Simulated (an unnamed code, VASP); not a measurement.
# SnTeS in two plane-wave programs, part 2 of 2

Wanted: the spread between two codes on one cell, functional and k mesh. The cell is taken from a series of runs on this material, whose earlier steps may have relaxed, scaled, displaced or heated it; both programs get it as it stands.

VASP 6.6.1 and the unnamed code.

So far: The structure; the unnamed code: zone-centre phonons, LDA.

### 3. VASP: zone-centre phonons, LDA

Level of this step: LDA; plane waves and PAW (Sn_d, S, Te) (VASP).

The same cell, functional (in two slightly different forms), mesh and smearing now go to VASP, with its own data sets.

Lines of VASP's logs that name or quote its potential files are left out.

File INCAR:

```
SYSTEM = SnTeS
PREC = Accurate
ENCUT = 500
EDIFF = 1E-08
NELM = 120
ISMEAR = 1
SIGMA = 0.2
LREAL = .FALSE.
ALGO = Normal
GGA = PW92
NBANDS = 19
LORBIT = 11
LWAVE = .FALSE.
LCHARG = .FALSE.
ISIF = 2
IBRION = 8
LASPH = .TRUE.
GGA_COMPAT = .FALSE.
NELMDL = -8
KPAR = 2
```

File POSCAR:

```
SnTeS
1.0
    3.7876480571      0.0000000000      0.0000000000
   -1.8938240286      3.2801994381      0.0000000000
    0.0000000000      0.0000000000     30.0000000000
Sn S Te
1 1 1
Direct
    0.0000000000      0.0000000000      0.3375998816
    0.3333333333      0.6666666667      0.3845148346
    0.6666666667      0.3333333333      0.2745519505
```

File KPOINTS:

```
Automatic mesh
0
Gamma
12 12 1
0 0 0
```

PAW data sets: Sn_d, S and Te (LDA family, release 64).

Command:

```
mpirun -np 2 vasp_std
```

Numbers of over 12 decimals in the logs are rounded to 6 here.

Output:

```text
[banner, memory and clock lines left out]
running    2 mpi-ranks, on    1 nodes
 distrk:  each k-point on    1 cores,    2 groups
 distr:  one band on    1 cores,    1 groups

 POSCAR found type information on POSCAR SnS Te
 POSCAR found :  3 types and       3 ions
|                                                                             |
|               ----> ADVICE to this user running VASP <----                  |
|                                                                             |
|     You enforced a specific xc type in the INCAR file but a different       |
|     [... a line on the potential file left out ...]
|     I HOPE YOU KNOW WHAT YOU ARE DOING!                                     |
|                                                                             |

 LDA part: xc-table for (Slater(with rela. corr.)+PW92), standard interpolation
 POSCAR, INCAR and KPOINTS ok, starting setup
 FFT: planning ... GRIDC
 FFT: planning ... GRID_SOFT
 FFT: planning ... GRID
 WAVECAR not read
 entering main loop
       N       E                     dE             d eps       ncg     rms          rms(c)
DAV:   1     0.169285679709E+03    0.16929E+03   -0.10283E+04   874   0.993E+02
DAV:   2     0.560434779663E+01   -0.16368E+03   -0.15977E+03   957   0.217E+02
DAV:   3    -0.130590831178E+02   -0.18663E+02   -0.18561E+02   967   0.859E+01
DAV:   4    -0.135950216434E+02   -0.53594E+00   -0.53458E+00  1058   0.169E+01
DAV:   5    -0.136051498111E+02   -0.10128E-01   -0.10127E-01  1079   0.217E+00
DAV:   6    -0.136052686967E+02   -0.11889E-03   -0.11888E-03  1067   0.217E-01
DAV:   7    -0.136052735136E+02   -0.48169E-05   -0.48167E-05  1111   0.382E-02
DAV:   8    -0.136052735965E+02   -0.82886E-07   -0.82926E-07  1075   0.505E-03    0.804E+00
DAV:   9    -0.133030200241E+02    0.30225E+00   -0.10615E+00  1041   0.766E+00    0.511E+00
DAV:  10    -0.132880252774E+02    0.14995E-01   -0.56552E-01   852   0.421E+00    0.148E+00
DAV:  11    -0.132690279336E+02    0.18997E-01   -0.17916E-01   841   0.212E+00    0.432E-01
DAV:  12    -0.132673764807E+02    0.16515E-02   -0.94431E-03   886   0.765E-01    0.372E-01
DAV:  13    -0.132673920343E+02   -0.15554E-04   -0.32636E-03   938   0.271E-01    0.195E-01
DAV:  14    -0.132673273262E+02    0.64708E-04   -0.21634E-03   902   0.219E-01    0.103E-01
[...]
DAV:  27    -0.132677223206E+02   -0.42008E-06   -0.17631E-08   810   0.723E-04    0.557E-04
DAV:  28    -0.132677229382E+02   -0.61762E-06   -0.69733E-09   701   0.304E-04    0.296E-04
DAV:  29    -0.132677231149E+02   -0.17666E-06   -0.41760E-10   808   0.121E-04    0.156E-04
DAV:  30    -0.132677232965E+02   -0.18158E-06   -0.10236E-09   637   0.110E-04    0.793E-05
DAV:  31    -0.132677233750E+02   -0.78546E-07   -0.17249E-10   785   0.745E-05    0.893E-05
DAV:  32    -0.132677234017E+02   -0.26706E-07    0.24685E-10   744   0.444E-05    0.355E-05
DAV:  33    -0.132677234147E+02   -0.12998E-07    0.30676E-10   691   0.345E-05    0.128E-05
DAV:  34    -0.132677234177E+02   -0.29368E-08    0.38402E-10   673   0.160E-05
   1 F= -.13267723E+02 E0= -.13267233E+02  d E =-.147061E-02
 Linear response reoptimize wavefunctions to high precision
DAV:   1    -0.132677234199E+02   -0.22901E-08    0.38905E-10   658   0.109E-05
DAV:   2    -0.132677234200E+02   -0.90949E-11    0.38982E-10   563   0.446E-06
 Linear response DOF=           6
 Linear response progress:
  Degree of freedom:   1/  6
       N       E                     dE             d eps       ncg     rms          rms(c)
RMM:   1    -0.210850127548E+00   -0.21085E+00    0.80864E-01  3323   0.136E+01
RMM:   2    -0.216593232193E+00   -0.57431E-02   -0.14925E-02  5101   0.951E-01    0.884E-02
RMM:   3    -0.216600638283E+00   -0.74061E-05   -0.12509E-03  5580   0.248E-01    0.479E-02
RMM:   4    -0.216427004135E+00    0.17363E-03   -0.11283E-04  5752   0.781E-02    0.173E-02
RMM:   5    -0.216381890072E+00    0.45114E-04   -0.16159E-05  5945   0.288E-02    0.501E-03
RMM:   6    -0.216389912028E+00   -0.80220E-05   -0.20376E-06  6263   0.110E-02    0.231E-03
RMM:   7    -0.216394728072E+00   -0.48160E-05   -0.20806E-07  6263   0.437E-03    0.107E-03
RMM:   8    -0.216397005103E+00   -0.22770E-05    0.14174E-08  6047   0.198E-03    0.152E-04
RMM:   9    -0.216396609166E+00    0.39594E-06   -0.16520E-08  6407   0.882E-04    0.642E-05
RMM:  10    -0.216396596708E+00    0.12458E-07    0.50298E-08  6086   0.427E-04    0.288E-05
RMM:  11    -0.216396451601E+00    0.14511E-06    0.49628E-09  6492   0.216E-04    0.139E-05
RMM:  12    -0.216396405338E+00    0.46263E-07    0.22086E-08  6262   0.110E-04    0.760E-06
RMM:  13    -0.216396409095E+00   -0.37573E-08    0.11057E-08  6349   0.606E-05    0.194E-06
 first order change of Fermi-energy  -0.26329E-04
 force on displaced ion       1 direction 1 :  -4.116  -0.000  -0.000
 Linear response progress:
  Degree of freedom:   2/  6
       N       E                     dE             d eps       ncg     rms          rms(c)
RMM:   1    -0.240660743639E+00   -0.24066E+00    0.78885E-01   863   0.136E+01
RMM:   2    -0.245637241997E+00   -0.49765E-02   -0.16618E-02  1326   0.928E-01    0.152E-01
RMM:   3    -0.244866840745E+00    0.77040E-03   -0.15009E-03  1470   0.268E-01    0.938E-02
RMM:   4    -0.244641754024E+00    0.22509E-03   -0.29888E-04  1411   0.112E-01    0.533E-02
[...]
RMM:  18    -0.244418827057E+00    0.21094E-08   -0.16393E-08  1557   0.166E-05    0.311E-06
 first order change of Fermi-energy   0.12921E+01
 force on displaced ion       1 direction 3 :  -0.000   0.000 -11.823
 Linear response progress:
  Degree of freedom:   3/  6
       N       E                     dE             d eps       ncg     rms          rms(c)
RMM:   1    -0.101862370414E+00   -0.10186E+00    0.31667E-02  6539   0.187E+00
RMM:   2    -0.100418779889E+00    0.14436E-02   -0.39872E-03  5128   0.388E-01    0.122E-01
RMM:   3    -0.100688769019E+00   -0.26999E-03   -0.35236E-04  5390   0.120E-01    0.543E-02
RMM:   4    -0.100941955513E+00   -0.25319E-03   -0.77574E-05  5538   0.511E-02    0.126E-02
RMM:   5    -0.100977269816E+00   -0.35314E-04   -0.65903E-06  5857   0.150E-02    0.595E-03
RMM:   6    -0.100962310711E+00    0.14959E-04   -0.73150E-07  5740   0.480E-03    0.243E-03
RMM:   7    -0.100970503130E+00   -0.81924E-05   -0.40625E-07  5747   0.185E-03    0.353E-04
RMM:   8    -0.100970041683E+00    0.46145E-06   -0.33377E-07  6277   0.557E-04    0.720E-05
RMM:   9    -0.100969712197E+00    0.32949E-06    0.75772E-07  6154   0.163E-04    0.323E-05
RMM:  10    -0.100969661263E+00    0.50934E-07   -0.25497E-07  5987   0.653E-05    0.171E-05
RMM:  11    -0.100969761828E+00   -0.10056E-06   -0.93587E-08  6197   0.273E-05    0.859E-06
RMM:  12    -0.100969761726E+00    0.10179E-09    0.80450E-08  5997   0.121E-05    0.279E-06
 first order change of Fermi-energy   0.85723E-04
 force on displaced ion       2 direction 1 :  -3.068  -0.000  -0.000
 Linear response progress:
  Degree of freedom:   4/  6
       N       E                     dE             d eps       ncg     rms          rms(c)
RMM:   1    -0.138202092106E+00   -0.13820E+00    0.31529E-02  1660   0.194E+00
RMM:   2    -0.136023080902E+00    0.21790E-02   -0.38558E-03  1377   0.340E-01    0.142E-01
RMM:   3    -0.135767949165E+00    0.25513E-03   -0.38742E-04  1407   0.118E-01    0.739E-02
RMM:   4    -0.135768553365E+00   -0.60420E-06   -0.14099E-04  1309   0.629E-02    0.445E-02
RMM:   5    -0.135747866489E+00    0.20687E-04   -0.35727E-05  1442   0.341E-02    0.153E-02
RMM:   6    -0.135733971183E+00    0.13895E-04   -0.37044E-06  1460   0.117E-02    0.447E-03
RMM:   7    -0.135731253004E+00    0.27182E-05   -0.10546E-06  1374   0.522E-03    0.141E-03
RMM:   8    -0.135735579383E+00   -0.43264E-05   -0.17406E-07  1461   0.216E-03    0.784E-04
RMM:   9    -0.135736372976E+00   -0.79359E-06   -0.34756E-08  1394   0.712E-04    0.304E-04
RMM:  10    -0.135736555840E+00   -0.18286E-06   -0.70116E-08  1409   0.483E-04    0.202E-04
RMM:  11    -0.135736661237E+00   -0.10540E-06    0.51938E-08  1496   0.179E-04    0.802E-05
RMM:  12    -0.135737695922E+00   -0.10347E-05   -0.16390E-07  1451   0.368E-04    0.118E-04
RMM:  13    -0.135737896577E+00   -0.20065E-06   -0.20447E-08  1411   0.125E-04    0.438E-05
RMM:  14    -0.135738060127E+00   -0.16355E-06   -0.15603E-07  1486   0.104E-04    0.125E-05
RMM:  15    -0.135738114347E+00   -0.54220E-07    0.15334E-07  1504   0.433E-05    0.126E-05
RMM:  16    -0.135738182639E+00   -0.68291E-07   -0.31395E-08  1470   0.405E-05    0.647E-06
RMM:  17    -0.135738196594E+00   -0.13956E-07    0.55162E-08  1470   0.189E-05    0.464E-06
RMM:  18    -0.135738186932E+00    0.96626E-08    0.62659E-09  1480   0.133E-05    0.121E-06
 first order change of Fermi-energy  -0.61031E+00
 force on displaced ion       2 direction 3 :   0.000  -0.000  -8.670
 Linear response progress:
  Degree of freedom:   5/  6
       N       E                     dE             d eps       ncg     rms          rms(c)
RMM:   1    -0.427677066936E-01   -0.42768E-01    0.18401E-02  6311   0.916E-01
RMM:   2    -0.423941675094E-01    0.37354E-03   -0.17960E-03  4933   0.245E-01    0.567E-02
RMM:   3    -0.424767640840E-01   -0.82597E-04   -0.14793E-04  5488   0.744E-02    0.365E-02
RMM:   4    -0.425505323725E-01   -0.73768E-04   -0.23528E-05  5621   0.319E-02    0.835E-03
RMM:   5    -0.425666834397E-01   -0.16151E-04   -0.13584E-06  6023   0.800E-03    0.288E-03
RMM:   6    -0.425665856178E-01    0.97822E-07   -0.18637E-07  5718   0.272E-03    0.411E-04
RMM:   7    -0.425659713040E-01    0.61431E-06   -0.57794E-08  6188   0.778E-04    0.197E-04
RMM:   8    -0.425661613394E-01   -0.19004E-06    0.51719E-08  5663   0.349E-04    0.260E-05
RMM:   9    -0.425661522556E-01    0.90838E-08    0.16257E-07  6364   0.118E-04    0.258E-05
RMM:  10    -0.425661252862E-01    0.26969E-07    0.58161E-09  5893   0.304E-05    0.132E-05
RMM:  11    -0.425661193284E-01    0.59579E-08   -0.54087E-09  6091   0.132E-05    0.334E-06
 first order change of Fermi-energy  -0.26883E-04
 force on displaced ion       3 direction 1 :  -1.997  -0.000   0.000
 Linear response progress:
  Degree of freedom:   6/  6
       N       E                     dE             d eps       ncg     rms          rms(c)
RMM:   1    -0.812913027194E-01   -0.81291E-01    0.38811E-02  1619   0.110E+00
RMM:   2    -0.804818684336E-01    0.80943E-03   -0.21646E-03  1366   0.239E-01    0.991E-02
RMM:   3    -0.803661583426E-01    0.11571E-03   -0.19660E-04  1354   0.785E-02    0.678E-02
RMM:   4    -0.804641875022E-01   -0.98029E-04   -0.59502E-05  1323   0.402E-02    0.298E-02
RMM:   5    -0.804131520058E-01    0.51035E-04   -0.12360E-05  1420   0.196E-02    0.111E-02
RMM:   6    -0.804132190429E-01   -0.67037E-07   -0.13496E-06  1333   0.733E-03    0.679E-03
RMM:   7    -0.804033922194E-01    0.98268E-05   -0.29018E-07  1412   0.314E-03    0.122E-03
RMM:   8    -0.804064939597E-01   -0.31017E-05   -0.38246E-08  1367   0.137E-03    0.573E-04
RMM:   9    -0.804077499236E-01   -0.12560E-05    0.31549E-08  1488   0.626E-04    0.112E-04
RMM:  10    -0.804079287868E-01   -0.17886E-06    0.17725E-07  1419   0.275E-04    0.769E-05
RMM:  11    -0.804084672702E-01   -0.53848E-06   -0.60084E-08  1338   0.348E-04    0.747E-05
RMM:  12    -0.804086584217E-01   -0.19115E-06   -0.40265E-07  1483   0.163E-04    0.373E-05
RMM:  13    -0.804089915114E-01   -0.33309E-06   -0.54180E-09  1454   0.129E-04    0.147E-05
RMM:  14    -0.804090397599E-01   -0.48248E-07   -0.21408E-08  1448   0.628E-05    0.111E-05
RMM:  15    -0.804090873125E-01   -0.47553E-07    0.30810E-08  1446   0.639E-05    0.103E-05
RMM:  16    -0.804090790707E-01    0.82418E-08   -0.26660E-08  1553   0.185E-05    0.395E-06
 first order change of Fermi-energy  -0.68181E+00
 force on displaced ion       3 direction 3 :  -0.000   0.000  -5.408
 Linear response finished
```

From OUTCAR (step 3):

```text
ion  position               nearest neighbor table
   1  0.000  0.000  0.338-   2 2.60   2 2.60   2 2.60   3 2.89   3 2.89   3 2.89
   2  0.333  0.667  0.385-   1 2.60   1 2.60   1 2.60
   3  0.667  0.333  0.275-   1 2.89   1 2.89   1 2.89

  LATTYP: Found a hexagonal cell.
 ALAT       =     3.7876480571
 C/A-ratio  =     7.9204824598

 Subroutine GETGRP returns: Found  6 space group operations
 (whereof  6 operations were pure point group operations)

The static configuration has the point symmetry C_3v.

 Found     19 irreducible k-points:

   k-points           NKPTS =     19   k-points in BZ     NKDIM =     19   number of bands    NBANDS=     19

   dimension x,y,z NGX =    28 NGY =   28 NGZ =  224
   dimension x,y,z NGXF=    56 NGYF=   56 NGZF=  448

   ENCUT  =  500.0 eV  36.75 Ry    6.06 a.u.   6.91  6.91 54.70*2*pi/ulx,y,z

   NELECT =      26.0000    total number of electrons

 k-points in reciprocal lattice and weights: Automatic mesh
   0.00000000  0.00000000  0.00000000       0.007
   0.08333333 -0.00000000  0.00000000       0.042
   0.16666667  0.00000000  0.00000000       0.042
   0.25000000  0.00000000  0.00000000       0.042
   0.33333333  0.00000000  0.00000000       0.042
   0.41666667  0.00000000  0.00000000       0.042
   0.50000000  0.00000000  0.00000000       0.021
   0.08333333  0.08333333  0.00000000       0.042
   0.16666667  0.08333333  0.00000000       0.083
[...]
0.33333333  0.25000000  0.00000000       0.083
   0.33333333  0.33333333  0.00000000       0.014

 average (electrostatic) potential at core
       1-109.9717       2 -95.0027       3 -97.7769

  Total        0.0261924      0.0261924      0.0160533     -0.0000000      0.0000000      0.0000000
  in kB        0.1125885      0.1125885      0.0690056     -0.0000000      0.0000000      0.0000000
  external PRESSURE =       0.0980608 kB  Pullay stress =       0.0000000 kB

  energy-cutoff  :      500.00
  volume of cell :      372.73
      direct lattice vectors                 reciprocal lattice vectors
     3.787648057  0.000000000  0.000000000     0.264016082  0.152429756  0.000000000
    -1.893824029  3.280199438  0.000000000     0.000000000  0.304859512  0.000000000
     0.000000000  0.000000000 30.000000000     0.000000000  0.000000000  0.033333333

 POSITION                                       TOTAL-FORCE (eV/Angst)
 -----------------------------------------------------------------------------------
      0.00000      0.00000     10.12800         0.000000      0.000000      0.001985
     -0.00000      2.18680     11.53545        -0.000000     -0.000000      0.009843
      1.89382      1.09340      8.23656         0.000000      0.000000     -0.011828
 -----------------------------------------------------------------------------------
    total drift:                                0.000000      0.000000     -0.000278

 Eigenvectors and eigenvalues of the dynamical matrix
 ----------------------------------------------------

   1 f  =    9.036451 THz    56.777694 2PiTHz  301.423551 cm-1    37.371740 meV
             X         Y         Z           dx          dy          dz
      0.000000  0.000000 10.127996     0.000000   -0.000000   -0.462390
     -0.000000  2.186800 11.535445     0.000000   -0.000000    0.886676
      1.893824  1.093400  8.236559    -0.000000    0.000000    0.001244

   2 f  =    5.350393 THz    33.617511 2PiTHz  178.469901 cm-1    22.127438 meV
             X         Y         Z           dx          dy          dz
      0.000000  0.000000 10.127996     0.160327   -0.423796   -0.000000
     -0.000000  2.186800 11.535445    -0.315412    0.833734    0.000000
      1.893824  1.093400  8.236559     0.003466   -0.009162    0.000000

   3 f  =    5.350393 THz    33.617511 2PiTHz  178.469901 cm-1    22.127438 meV
             X         Y         Z           dx          dy          dz
      0.000000  0.000000 10.127996    -0.423796   -0.160327    0.000000
     -0.000000  2.186800 11.535445     0.833734    0.315412   -0.000000
      1.893824  1.093400  8.236559    -0.009162   -0.003466    0.000000

   4 f  =    4.373224 THz    27.477777 2PiTHz  145.875054 cm-1    18.086193 meV
             X         Y         Z           dx          dy          dz
      0.000000  0.000000 10.127996     0.000000    0.000000    0.599911
     -0.000000  2.186800 11.535445     0.000000    0.000000    0.313878
      1.893824  1.093400  8.236559    -0.000000   -0.000000   -0.735926

   5 f  =    2.656252 THz    16.689724 2PiTHz   88.603034 cm-1    10.985371 meV
             X         Y         Z           dx          dy          dz
      0.000000  0.000000 10.127996     0.214666   -0.567438   -0.000000
     -0.000000  2.186800 11.535445     0.106255   -0.280870   -0.000000
      1.893824  1.093400  8.236559    -0.260436    0.688424   -0.000000

   6 f  =    2.656252 THz    16.689724 2PiTHz   88.603034 cm-1    10.985371 meV
             X         Y         Z           dx          dy          dz
      0.000000  0.000000 10.127996     0.567438    0.214666    0.000000
     -0.000000  2.186800 11.535445     0.280870    0.106255    0.000000
      1.893824  1.093400  8.236559    -0.688424   -0.260436    0.000000

   7 f/i=    0.000601 THz     0.003777 2PiTHz    0.020052 cm-1     0.002486 meV
             X         Y         Z           dx          dy          dz
      0.000000  0.000000 10.127996     0.065965   -0.649826    0.000000
     -0.000000  2.186800 11.535445     0.034282   -0.337713    0.000000
      1.893824  1.093400  8.236559     0.068358   -0.673407    0.000000

   8 f/i=    0.000601 THz     0.003777 2PiTHz    0.020052 cm-1     0.002486 meV
             X         Y         Z           dx          dy          dz
      0.000000  0.000000 10.127996    -0.649826   -0.065965    0.000000
     -0.000000  2.186800 11.535445    -0.337713   -0.034282    0.000000
      1.893824  1.093400  8.236559    -0.673407   -0.068358    0.000000

   9 f/i=    0.001591 THz     0.009997 2PiTHz    0.053074 cm-1     0.006580 meV
             X         Y         Z           dx          dy          dz
      0.000000  0.000000 10.127996    -0.000000   -0.000000   -0.652918
     -0.000000  2.186800 11.535445    -0.000000   -0.000000   -0.339539
      1.893824  1.093400  8.236559    -0.000000   -0.000000   -0.677060

 ELASTIC MODULI CONTR FROM IONIC RELAXATION (kBar)
 Direction    XX          YY          ZZ          XY          YZ          ZX
 --------------------------------------------------------------------------------
 XX         -61.4897    -40.8100    -93.6453      0.0000     14.7836     -0.0000
 YY         -40.8100    -61.4897    -93.6453      0.0000    -14.7836      0.0000
 ZZ         -93.6453    -93.6453   -180.9051      0.0000     -0.0000     -0.0000
 XY           0.0000      0.0000      0.0000    -10.3398      0.0000     25.8838
 YZ          14.7836    -14.7836     -0.0000      0.0000    -35.1170      0.0000
 ZX          -0.0000      0.0000     -0.0000     25.8838      0.0000    -89.0580
 --------------------------------------------------------------------------------
```

### 4. Differences

Known differences besides the potentials themselves: the unnamed code cuts the interaction across the vacuum, VASP repeats the sheet without a dipole correction; the data sets hold 36 valence electrons in the unnamed code (on its PAW soft_1 files) and 26 in VASP; the cutoff is 420 eV in the unnamed code and 500 eV in VASP; VASP's log shows a relativistic correction to its local exchange, the unnamed code's none. Total energies have different zeros and are not compared.

The two programs side by side:

```tsv
quantity	unnamed code	VASP	difference
optical mode 1 to 2 (cm⁻¹)	87.8	88.6	-0.95 %
optical mode 3 (cm⁻¹)	144.6	145.9	-0.89 %
optical mode 4 to 5 (cm⁻¹)	179.4	178.5	+0.53 %
optical mode 6 (cm⁻¹)	300.7	301.4	-0.24 %
```

Modes are paired by rising frequency, not by their patterns, so a pair may set unlike modes beside each other; they are those without the splitting of longitudinal modes. Where the cell holds vacuum, a pressure given here is an average over it and none of the material.

### 5. Results

| Property | Result |
| --- | --- |
| r.m.s. difference of the optical zone-centre modes, each program's sorted by frequency (zone-centre phonons, LDA) | 0.95 cm⁻¹ |
| difference in optical mode 1 to 2 (zone-centre phonons, LDA) | -1.0 % |

In words: The r.m.s. difference of the optical zone-centre modes, each program's sorted by frequency is 0.95 cm⁻¹ (zone-centre phonons, LDA). The data sets hold unlike numbers of valence electrons (36 in the unnamed code and 26 in VASP), so part of the differences may come from the potentials. Among the rows given in per cent, the largest difference of the zone-centre phonons, LDA pair is in optical mode 1 to 2, -1.0 %. Such differences can come from data sets, numerical settings and the points named under the comparisons, not from the functional's error against experiment.

[Lines on the potential files, build, host, timing and source positions are cut from VASP's logs without a mark.]

[Logs are printed without paths, hosts, clocks, repeated set-up lines and the standing remarks that a program may print on its own settings, such as how far it seeks lower states.]

[Hosts, paths, dates, database ids (printed as entryN), source tags and the programs' standing remarks are cut or masked in the printed files.]

[VASP runs that did not converge can be left out without a line of their own.]
